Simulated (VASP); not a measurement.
Level of theory: optB88-vdW, VASP's PBE PAW potentials (set 64) (plane waves; VASP).

VASP ran on this input.

**INCAR**
```
EDIFFG = -0.01
IBRION = 2
NSW = 60
AGGAC = 0.0
SIGMA = 0.1   ! width (eV)
LREAL = F   ! projection in real space or not
LCHARG = F
SYSTEM = Bi
ALGO = Normal
ISIF = 3   ! ions, shape and volume
GGA = BO
LWAVE = F
EDIFF = 1E-6
PARAM2 = 0.22
ENCUT = 520
PARAM1 = 0.1833333333
NELM = 100   ! most electronic steps
PREC = Accurate
LMAXMIX = 4   ! l cut-off of mixed one-centre charges
LASPH = T   ! aspherical one-centre terms
ISMEAR = 1
LUSE_VDW = T
```

### KPOINTS
```
Automatic mesh
0
Gamma
9 9 9
0 0 0
```

File POSCAR:
```
Bi
1
    4.2458961755    -2.2870504937     0.0192735336
    4.2458961755     2.2870504937     0.0192735336
    2.9969122600     0.0000000000     3.7785079847
Bi
2
Direct
  0.2334099844   0.2334099844   0.2334099844
  0.7665900156   0.7665900156   0.7665900156
```

POTCAR, in this order: Bi_d (PBE.64 set). Program: vasp_std.

Output of the run:

**OSZICAR**
```
...
DAV:   4    -0.107403129683E+01    0.10874E-05   -0.66857E-05  3313   0.860E-02    0.725E-03
DAV:   5    -0.107402964885E+01    0.16480E-05   -0.76846E-06  3547   0.266E-02    0.277E-03
DAV:   6    -0.107402942681E+01    0.22204E-06   -0.18626E-06  1648   0.193E-02
   2 F= -.10740294E+01 E0= -.10741053E+01  d E =-.388415E-03
       N       E                     dE             d eps       ncg     rms          rms(c)
DAV:   1    -0.107411844525E+01   -0.88796E-04   -0.85874E-03  4866   0.935E-01    0.482E-02
DAV:   2    -0.107405829240E+01    0.60153E-04   -0.20640E-04  3569   0.209E-01    0.199E-02
DAV:   3    -0.107404574903E+01    0.12543E-04   -0.67107E-05  4184   0.117E-01    0.272E-03
DAV:   4    -0.107404518789E+01    0.56115E-06   -0.18241E-06  1933   0.153E-02
   3 F= -.10740452E+01 E0= -.10741211E+01  d E =-.404176E-03
       N       E                     dE             d eps       ncg     rms          rms(c)
DAV:   1    -0.107431713860E+01   -0.27139E-03   -0.34049E-02  4875   0.185E+00    0.956E-02
DAV:   2    -0.107407686560E+01    0.24027E-03   -0.81717E-04  3574   0.418E-01    0.393E-02
DAV:   3    -0.107402804536E+01    0.48820E-04   -0.26490E-04  4208   0.232E-01    0.550E-03
DAV:   4    -0.107402715481E+01    0.89055E-06   -0.84494E-06  3242   0.304E-02
   4 F= -.10740272E+01 E0= -.10741032E+01  d E =-.386143E-03
       N       E                     dE             d eps       ncg     rms          rms(c)
DAV:   1    -0.107897211974E+01   -0.49441E-02   -0.31400E-01  4854   0.622E+00    0.357E-01
DAV:   2    -0.107513765348E+01    0.38345E-02   -0.94733E-03  3506   0.148E+00    0.149E-01
DAV:   3    -0.107440758344E+01    0.73007E-03   -0.38303E-03  4228   0.886E-01    0.266E-02
DAV:   4    -0.107441737908E+01   -0.97956E-05   -0.17106E-04  3353   0.146E-01    0.105E-02
DAV:   5    -0.107442034165E+01   -0.29626E-05   -0.16899E-05  4273   0.536E-02    0.401E-03
DAV:   6    -0.107442079888E+01   -0.45723E-06   -0.26509E-06  2118   0.223E-02
   5 F= -.10744208E+01 E0= -.10745034E+01  d E =-.393644E-03
       N       E                     dE             d eps       ncg     rms          rms(c)
DAV:   1    -0.110766673674E+01   -0.33246E-01   -0.22361E+00  4854   0.164E+01    0.962E-01
DAV:   2    -0.107976933604E+01    0.27897E-01   -0.69367E-02  3503   0.395E+00    0.401E-01
DAV:   3    -0.107448150679E+01    0.52878E-02   -0.27305E-02  4234   0.237E+00    0.714E-02
DAV:   4    -0.107453272018E+01   -0.51213E-04   -0.12313E-03  3338   0.391E-01    0.285E-02
DAV:   5    -0.107454561526E+01   -0.12895E-04   -0.12152E-04  4388   0.139E-01    0.109E-02
DAV:   6    -0.107454810617E+01   -0.24909E-05   -0.19572E-05  3468   0.580E-02    0.412E-03
DAV:   7    -0.107454803105E+01    0.75119E-07   -0.10653E-06  1639   0.162E-02
   6 F= -.10745480E+01 E0= -.10746365E+01  d E =-.520876E-03
       N       E                     dE             d eps       ncg     rms          rms(c)
DAV:   1    -0.108115331645E+01   -0.66052E-02   -0.45621E-01  4854   0.767E+00    0.426E-01
DAV:   2    -0.107572140232E+01    0.54319E-02   -0.13496E-02  3527   0.179E+00    0.178E-01
DAV:   3    -0.107466730364E+01    0.10541E-02   -0.55205E-03  4225   0.106E+00    0.321E-02
DAV:   4    -0.107466700507E+01    0.29856E-06   -0.24840E-04  3365   0.177E-01    0.123E-02
DAV:   5    -0.107466409705E+01    0.29080E-05   -0.24791E-05  4236   0.665E-02    0.475E-03
DAV:   6    -0.107466425185E+01   -0.15479E-06   -0.40632E-06  2704   0.265E-02
   7 F= -.10746643E+01 E0= -.10747531E+01  d E =-.637097E-03
       N       E                     dE             d eps       ncg     rms          rms(c)
DAV:   1    -0.107474488542E+01   -0.80788E-04   -0.54981E-03  4851   0.829E-01    0.471E-02
DAV:   2    -0.107467648877E+01    0.68397E-04   -0.16570E-04  3497   0.197E-01    0.197E-02
DAV:   3    -0.107466384745E+01    0.12641E-04   -0.67387E-05  4198   0.117E-01    0.353E-03
DAV:   4    -0.107466458936E+01   -0.74190E-06   -0.26308E-06  2256   0.194E-02
   8 F= -.10746646E+01 E0= -.10747536E+01  d E =-.637435E-03
       N       E                     dE             d eps       ncg     rms          rms(c)
DAV:   1    -0.107591344370E+01   -0.12496E-02   -0.88538E-02  4854   0.332E+00    0.189E-01
DAV:   2    -0.107483335875E+01    0.10801E-02   -0.26655E-03  3503   0.789E-01    0.787E-02
DAV:   3    -0.107462850763E+01    0.20485E-03   -0.10806E-03  4231   0.471E-01    0.142E-02
DAV:   4    -0.107463270592E+01   -0.41983E-05   -0.48487E-05  3353   0.781E-02    0.559E-03
DAV:   5    -0.107463417515E+01   -0.14692E-05   -0.46754E-06  3544   0.291E-02    0.206E-03
DAV:   6    -0.107463436530E+01   -0.19015E-06   -0.78453E-07  1618   0.130E-02
   9 F= -.10746344E+01 E0= -.10747237E+01  d E =-.607210E-03
       N       E                     dE             d eps       ncg     rms          rms(c)
DAV:   1    -0.107527732546E+01   -0.64315E-03   -0.42864E-02  4854   0.233E+00    0.131E-01
DAV:   2    -0.107476379001E+01    0.51354E-03   -0.12805E-03  3511   0.550E-01    0.547E-02
DAV:   3    -0.107466386444E+01    0.99926E-04   -0.52248E-04  4222   0.327E-01    0.988E-03
DAV:   4    -0.107466249930E+01    0.13651E-05   -0.23448E-05  3365   0.544E-02    0.384E-03
DAV:   5    -0.107466153533E+01    0.96397E-06   -0.17908E-06  1738   0.204E-02
  10 F= -.10746615E+01 E0= -.10747508E+01  d E =-.634381E-03
       N       E                     dE             d eps       ncg     rms          rms(c)
DAV:   1    -0.107469652810E+01   -0.34029E-04   -0.23117E-03  4854   0.542E-01    0.299E-02
DAV:   2    -0.107466997523E+01    0.26553E-04   -0.68169E-05  3509   0.126E-01    0.124E-02
DAV:   3    -0.107466467092E+01    0.53043E-05   -0.27764E-05  3988   0.753E-02    0.226E-03
DAV:   4    -0.107466423946E+01    0.43146E-06   -0.10194E-06  1720   0.124E-02
  11 F= -.10746642E+01 E0= -.10747534E+01  d E =-.637085E-03
       N       E                     dE             d eps       ncg     rms          rms(c)
DAV:   1    -0.107516254190E+01   -0.49787E-03   -0.21385E-02  3372   0.121E+00    0.109E-01
DAV:   2    -0.107489499324E+01    0.26755E-03   -0.87128E-04  4706   0.507E-01    0.703E-02
DAV:   3    -0.107470959998E+01    0.18539E-03   -0.30777E-04  4101   0.393E-01    0.734E-03
DAV:   4    -0.107471860354E+01   -0.90036E-05   -0.11423E-04  3413   0.151E-01    0.419E-03
DAV:   5    -0.107471899484E+01   -0.39129E-06   -0.46626E-06  3309   0.256E-02
  12 F= -.10747190E+01 E0= -.10748135E+01  d E =-.547554E-04
       N       E                     dE             d eps       ncg     rms          rms(c)
DAV:   1    -0.107774423972E+01   -0.30256E-02   -0.14719E-01  3370   0.318E+00    0.285E-01
DAV:   2    -0.107590560338E+01    0.18386E-02   -0.59423E-03  4555   0.127E+00    0.184E-01
DAV:   3    -0.107463890208E+01    0.12667E-02   -0.21578E-03  4111   0.101E+00    0.192E-02
DAV:   4    -0.107469571140E+01   -0.56809E-04   -0.74807E-04  3416   0.385E-01    0.110E-02
DAV:   5    -0.107469751702E+01   -0.18056E-05   -0.33991E-05  4118   0.696E-02    0.284E-03
DAV:   6    -0.107469691359E+01    0.60344E-06   -0.36993E-06  2709   0.217E-02
  13 F= -.10746969E+01 E0= -.10747924E+01  d E =-.326741E-04
       N       E                     dE             d eps       ncg     rms          rms(c)
DAV:   1    -0.107564497769E+01   -0.94746E-03   -0.43558E-02  3367   0.174E+00    0.155E-01
DAV:   2    -0.107509829459E+01    0.54668E-03   -0.17672E-03  4679   0.715E-01    0.100E-01
DAV:   3    -0.107472215968E+01    0.37613E-03   -0.62532E-04  4098   0.554E-01    0.104E-02
DAV:   4    -0.107473887420E+01   -0.16715E-04   -0.22467E-04  3419   0.211E-01    0.591E-03
DAV:   5    -0.107473881184E+01    0.62366E-07   -0.92887E-06  3848   0.360E-02
  14 F= -.10747388E+01 E0= -.10748361E+01  d E =-.745724E-04
```

### OUTCAR
```
------------------------ aborting loop because EDIFF is reached ----------------------------------------
  FORCE on cell =-STRESS in cart. coord.  units (eV):
  Direction    XX          YY          ZZ          XY          YZ          ZX
  --------------------------------------------------------------------------------------
  Total        0.0069128     -0.0053126     -0.0039631      0.0000000      0.0000000      0.0040618
  in kB        0.1522942     -0.1170406     -0.0873098      0.0000000      0.0000000      0.0894849
  external PRESSURE =      -0.0173521 kB  Pullay stress =       0.0000000 kB
  volume of cell :       72.72
      direct lattice vectors                 reciprocal lattice vectors
     4.213110597 -2.290920388  0.006026341     0.118810624 -0.218252892 -0.093306983
     4.213110597  2.290920388  0.006026341     0.118810624  0.218252892 -0.093306983
     2.962013289  0.000000000  3.771621756    -0.000379674  0.000000000  0.265436108
 POSITION                                       TOTAL-FORCE (eV/Angst)
 -----------------------------------------------------------------------------------
      2.67208      0.00000      0.88778        -0.005853      0.000000     -0.001945
      8.71616      0.00000      2.89589         0.005853      0.000000      0.001945
 -----------------------------------------------------------------------------------
    total drift:                                0.000000     -0.000000      0.000000
  FREE ENERGIE OF THE ION-ELECTRON SYSTEM (eV)
  ---------------------------------------------------
  free  energy   TOTEN  =        -1.0747388118 eV

  energy  without entropy=       -1.0750305755  energy(sigma->0) =       -1.07483607

 reached required accuracy - stopping structural energy minimisation
```
(Selected blocks of OUTCAR.)

### CONTCAR
```
Bi
   1.00000000000000
     4.2131105967193383   -2.2909203884071507    0.0060263405193764
     4.2131105967193383    2.2909203884071507    0.0060263405193764
     2.9620132893837359    0.0000000000000000    3.7716217561145147
  Bi
     2
Direct
     0.2346348843221102    0.2346348843221102    0.2346348843224639
     0.7653651156778896    0.7653651156778896    0.7653651156775361
```

OUTCAR:
```
 val. band max:        5.7252475200   @ k =   0.2222   0.2222   0.1111

 cond. band min:       5.7896032179   @ k =   0.4444  -0.0000   0.0000


 Fermi energy:         5.7435379776

 k-point     1 :       0.0000    0.0000    0.0000
  band No.  band energies     occupation
      1     -17.0015      2.00000
      2     -17.0015      2.00000
      3     -16.8614      2.00000
      4     -16.8614      2.00000
      5     -16.8490      2.00000
      6     -16.6970      2.00000
      7     -16.6876      2.00000
      8     -16.6876      2.00000
      9     -16.5782      2.00000
     10     -16.5782      2.00000
     11      -7.0877      2.00000
     12      -1.8920      2.00000
     13       4.3600      2.00000
     14       4.6712      2.00000
     15       4.6712      2.00000
     16       8.2980      0.00000
     17       8.6693      0.00000
     18       8.6693      0.00000
     19      11.5493      0.00000

 k-point     2 :       0.1111   -0.0000   -0.0000
  band No.  band energies     occupation
      1     -16.9933      2.00000
      2     -16.9910      2.00000
      3     -16.8579      2.00000
      4     -16.8553      2.00000
      5     -16.8437      2.00000
      6     -16.7020      2.00000
      7     -16.6927      2.00000
      8     -16.6910      2.00000
      9     -16.5897      2.00000
     10     -16.5869      2.00000
     11      -6.9778      2.00000
     12      -2.1287      2.00000
     13       4.4178      2.00000
     14       4.6613      2.00000
     15       4.6654      2.00000
     16       8.0535      0.00000
     17       8.2189      0.00000
     18       8.4042      0.00000
     19      11.1849      0.00000

 k-point     3 :       0.2222   -0.0000    0.0000
  band No.  band energies     occupation
      1     -16.9706      2.00000
      2     -16.9608      2.00000
      3     -16.8492      2.00000
      4     -16.8382      2.00000
      5     -16.8275      2.00000
      6     -16.7186      2.00000
      7     -16.7075      2.00000
...
```

Unless said otherwise, spin-orbit coupling is left out, though it shifts the bands of the heavy elements here.

The compound is Bi in the a7 structure. This run relaxes it. Symmetry was kept, so distortions that lower it aren't found. The start is the result of an earlier pass. The band edges are read only at the points of the 9×9×9 mesh and without spin-orbit coupling, so the small gap between them is no sign of a semiconductor: real bismuth is a semimetal.
